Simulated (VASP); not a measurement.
A cell of CsCl (CsCl type) near equilibrium:

```xyz
2
Lattice="4.0730 0.0000 0.0000 0.0000 4.0730 0.0000 0.0000 0.0000 4.0730" Properties=species:S:1:pos:R:3 pbc="T T T"
Cs     0.0000     0.0000     0.0000
Cl     2.0365     2.0365     2.0365
```

These are PBEsol GGA, VASP's PBE PAW potentials (set 64) (plane waves; VASP) values and carry that method's errors.

Unless said otherwise, spin-orbit coupling is left out, though it shifts the bands of the heavy elements here.

```json
[
 {"run": "as it is", "ΔE (meV/atom)": "0.0", "σxx": "-0.02", "σyy": "-0.02", "σzz": "-0.02", "largest shear component, with its sign (GPa)": "0.00", "largest force (eV/Å)": "0.000", "gap (eV)": "5.21"},
 {"run": "after one change", "ΔE (meV/atom)": "0.2", "σxx": "-0.25", "σyy": "-0.11", "σzz": "-0.25", "largest shear component, with its sign (GPa)": "0.00", "largest force (eV/Å)": "0.000", "gap (eV)": "5.15"}
]
```
Stress is in GPa, positive when the cell is compressed; gaps are those on the k-mesh, and 0.00 means metallic.

Q: Which change was made?
A. isotropic strain of +4.0 %
B. uniaxial strain of -3.0 % along y
C. isotropic strain of -2.0 %
D. biaxial strain of +0.5 % in the xz plane

A: D, biaxial strain of +0.5 % in the xz plane

The compound is CsCl in the CsCl type structure.
